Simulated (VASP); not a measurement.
# LiY (Pm-3m) in VASP: single point with PBEsol

Aim: the single point of LiY with PBEsol.

Everything below comes from runs of VASP 6.6.1. Logs are shortened: lines on timing, memory, paths and dates and some standing lists are left out, and cuts for length are marked.

## 1. The structure

It takes space group Pm-3m (No. 221, cubic). The conventional cell has a = 3.716 Å, b = 3.716 Å, c = 3.716 Å, α = 90.00°, β = 90.00°, γ = 90.00°. Li (site symmetry m-3m) is surrounded by 8 Y at 3.22 Å. Y (site symmetry m-3m) has 8 Li at 3.22 Å as nearest neighbours.

The cell was built by a generator and needn't be a form met in nature.

## 2. Single point, PBEsol

Contents of INCAR:

```
SYSTEM = LiY
PREC     = Accurate       ! precision mode
ENCUT    = 520            ! plane-wave cutoff, eV
EDIFF    = 1E-6           ! SCF threshold, eV
ISMEAR   = 0              ! smearing method
SIGMA    = 0.1            ! smearing width, eV
LREAL    = .False.        ! projectors in reciprocal space
LASPH    = .True.         ! aspherical terms in the spheres
NELM     = 100            ! most SCF steps
ALGO     = Normal         ! electronic algorithm
ISIF     = 2              ! what is computed and relaxed
LWAVE    = .False.        ! write WAVECAR
LCHARG   = .True.         ! write CHGCAR
GGA      = PS             ! functional
LELF     = .True.         ! ELF
LVHAR    = .True.       
NBANDS   = 14             ! bands
```

Contents of KPOINTS:

```
regular mesh
0
Gamma
  6 6 6
  0 0 0
```

Contents of POSCAR:

```
LiY
1.0
    3.7156869900      0.0000000000      0.0000000000
    0.0000000000      3.7156869900      0.0000000000
    0.0000000000      0.0000000000      3.7156869900
Li Y
1 1
Direct
    0.0000000000      0.0000000000      0.0000000000
    0.5000000000      0.5000000000      0.5000000000
```

Potentials or basis: VASP PAW PBE potentials, release 64 (Li_sv, Y_sv).

Launch:

```bash
cat potpaw_PBE.64/Li_sv/POTCAR potpaw_PBE.64/Y_sv/POTCAR > POTCAR
mpirun -np 1 vasp_std > vasp.out
```

OUTCAR:

```text
SYSTEM = LiY
   PREC = Accurate
   ENCUT = 520
   EDIFF = 1E-6
   ISMEAR = 0
   LREAL = .False.
   LASPH = .True.
   NELM = 100
   ISIF = 2
   GGA = PS

 ion  position               nearest neighbor table
   1  0.000  0.000  0.000-   2 3.22   2 3.22   2 3.22   2 3.22   2 3.22   2 3.22   2 3.22   2 3.22

   2  0.500  0.500  0.500-   1 3.22   1 3.22   1 3.22   1 3.22   1 3.22   1 3.22   1 3.22   1 3.22

  LATTYP: Found a simple cubic cell.
 ALAT       =     3.7156869900

  Lattice vectors:

 A1 = (   3.7156869900,   0.0000000000,   0.0000000000)
 A2 = (   0.0000000000,   3.7156869900,   0.0000000000)
 A3 = (   0.0000000000,   0.0000000000,   3.7156869900)

Analysis of symmetry for initial positions (statically):
=====================================================================
 Subroutine PRICEL returns:
 Original cell was already a primitive cell.

 Routine SETGRP: Setting up the symmetry group for a
 simple cubic supercell.

 Subroutine GETGRP returns: Found 48 space group operations
 (whereof 48 operations were pure point group operations)
 out of a pool of 48 trial point group operations.

The static configuration has the point symmetry O_h .

Analysis of symmetry for dynamics (positions and initial velocities):
=====================================================================
 Subroutine PRICEL returns:
 Original cell was already a primitive cell.

 Routine SETGRP: Setting up the symmetry group for a
 simple cubic supercell.

 Subroutine GETGRP returns: Found 48 space group operations
 (whereof 48 operations were pure point group operations)
 out of a pool of 48 trial point group operations.

The dynamic configuration has the point symmetry O_h .

 Subroutine INISYM returns: Found 48 space group operations
 (whereof 48 operations are pure point group operations),
 and found     1 'primitive' translations

----------------------------------------------------------------------------------------

                                     Primitive cell

  volume of cell :      51.3000

  direct lattice vectors                    reciprocal lattice vectors
     3.715686990  0.000000000  0.000000000     0.269129236  0.000000000  0.000000000
     0.000000000  3.715686990  0.000000000     0.000000000  0.269129236  0.000000000
     0.000000000  0.000000000  3.715686990     0.000000000  0.000000000  0.269129236

  length of vectors
     3.715686990  3.715686990  3.715686990     0.269129236  0.269129236  0.269129236

  position of ions in fractional coordinates (direct lattice)
     0.000000000  0.000000000  0.000000000
     0.500000000  0.500000000  0.500000000

[... 85 lines left out ...]
   EFERMI =   0.00;   METHOD = LEGACY
   ISMEAR =     0;   SIGMA  =   0.10  broadening in eV -4-tet -1-fermi 0-gaus
   EFERMI_NEDOS =   21; number of points for ismear=-14 and -15
   IALGO  =     38    algorithm
   IMIX   =      4    mixing-type and parameters
     AMIX     =   0.40;   BMIX     =  1.00
     AMIX_MAG =   1.60;   BMIX_MAG =  1.00
  volume/ion in A,a.u.               =      25.65       173.09
  Fermi-wavevector in a.u.,A,eV,Ry     =   1.061887  2.006676 15.341990  1.127604
  Thomas-Fermi vector in A             =   2.197319
   LORBIT       =      0    0 simple, 1 ext, 2 COOP (PROOUT), +10 PAW based schemes
   GGA     = PS    functional components
   LHFCALC =     F    Hartree Fock is set to
   AEXX    =    0.0000 exact exchange contribution
   IVDW    =     0    specifies the selected vdW correction
   LEPSILON=     F    determine dielectric tensor
   LRPA    =     F    only Hartree local field effects (RPA)
 non-spin polarized calculation
 Gauss-broadening in eV      SIGMA  =   0.10
  energy-cutoff  :      520.00
  volume of cell :       51.30
 maximum number of plane-waves:      1409
 NGX is ok and might be reduce to    28
   NGX = 13   NGY = 13   NGZ = 13

 number of electron      13.9999992 magnetization

 Free energy of the ion-electron system (eV)
  ---------------------------------------------------
  ext. energy  EPLUGINS =         0.00000000
  ---------------------------------------------------
  free energy    TOTEN  =        -8.47428549 eV

  energy without entropy =       -8.46662647  energy(sigma->0) =       -8.47045598

 E-fermi :   2.0923     XC(G=0):  -8.7578

 val. band max:        2.0691754429   @ k =   0.1667   0.0000   0.0000
 cond. band min:       2.1566165595   @ k =   0.1667   0.0000   0.0000
 fundamental gap:      0.0874411166
 Fermi energy:         2.0922535253

 k-point     1 :       0.0000    0.0000    0.0000
  band No.  band energies     occupation
      1     -42.6711      2.00000
      2     -40.8895      2.00000
      3     -20.7681      2.00000
      4     -20.7681      2.00000
      5     -20.7681      2.00000
      6      -2.1787      2.00000
      7       2.0270      1.64416
      8       2.0270      1.64416
      9       5.8532      0.00000
     10       5.8532      0.00000
     11       5.8532      0.00000
     12       7.4350      0.00000
     13       7.4350      0.00000
     14       7.4350      0.00000
[... 309 lines left out ...]
      1     -42.6685      2.00000
      2     -40.8501      2.00000
      3     -20.9304      2.00000
      4     -20.9304      2.00000
      5     -20.9304      2.00000
      6       1.2454      2.00000
      7       1.2454      2.00000
      8       1.2454      2.00000
      9       6.5311      0.00000
     10       6.5311      0.00000
     11       6.5311      0.00000
     12       7.0773      0.00000
     13       7.0773      0.00000
     14       7.6284      0.00000

------------------------ aborting loop because EDIFF is reached ----------------------------------------

  FORCE on cell =-STRESS in cart. coord.  units (eV):
  Direction    XX          YY          ZZ          XY          YZ          ZX
  --------------------------------------------------------------------------------------
  -------------------------------------------------------------------------------------
  Total       -0.3063816     -0.3063816     -0.3063816     -0.0000000     -0.0000000      0.0000000
  in kB       -9.5687643     -9.5687643     -9.5687643     -0.0000000     -0.0000000      0.0000000
  external PRESSURE =      -9.5687643 kB  Pullay stress =       0.0000000 kB

 VOLUME and BASIS-vectors are now :
 -----------------------------------------------------------------------------
  energy-cutoff  :      520.00
  volume of cell :       51.30
      direct lattice vectors                 reciprocal lattice vectors
     3.715686990  0.000000000  0.000000000     0.269129236  0.000000000  0.000000000
     0.000000000  3.715686990  0.000000000     0.000000000  0.269129236  0.000000000
     0.000000000  0.000000000  3.715686990     0.000000000  0.000000000  0.269129236

 POSITION                                       TOTAL-FORCE (eV/Angst)
 -----------------------------------------------------------------------------------
      0.00000      0.00000      0.00000         0.000000      0.000000      0.000000
      1.85784      1.85784      1.85784         0.000000      0.000000      0.000000
 -----------------------------------------------------------------------------------
    total drift:                                0.000000      0.000000      0.000000

  FREE ENERGIE OF THE ION-ELECTRON SYSTEM (eV)
  ---------------------------------------------------
  free  energy   TOTEN  =        -8.4742854923 eV

  energy  without entropy=       -8.4666264677  energy(sigma->0) =       -8.47045598
```

Run time: 15 s. Hardware: 1 thread of Intel Xeon Platinum 8559C (Emerald Rapids), shared host; peak memory 0.16 GiB.

What came out:

```yaml
Free_energy: -8.4743 eV
Band_gap_on_the_k_mesh: none (metal or under the smearing width)
```

Levels at points of the mesh, in eV from the Fermi level:
```csv
k point,band 3,band 4,band 5,band 6,band 7,band 8,band 9,band 10,band 11,band 12
"(0.00, 0.00, 0.00)",-22.86,-22.86,-22.86,-4.27,-0.07,-0.07,3.76,3.76,3.76,5.34
"(0.50, 0.00, 0.00)",-23.07,-22.84,-22.84,-2.51,-0.77,0.52,1.79,1.79,3.96,5.00
"(0.50, 0.50, 0.00)",-23.05,-23.05,-22.82,-1.13,-0.08,0.70,0.70,2.46,2.46,4.88
"(0.50, 0.50, 0.50)",-23.02,-23.02,-23.02,-0.85,-0.85,-0.85,4.44,4.44,4.44,4.99
```

Caveat: the cutoff is under 1.25 times the usual one of these potentials, so pressure, stress and relaxed cells hold a basis-set (Pulay) error; the PAW data sets were made with another functional, which shifts forces and pressure a little.
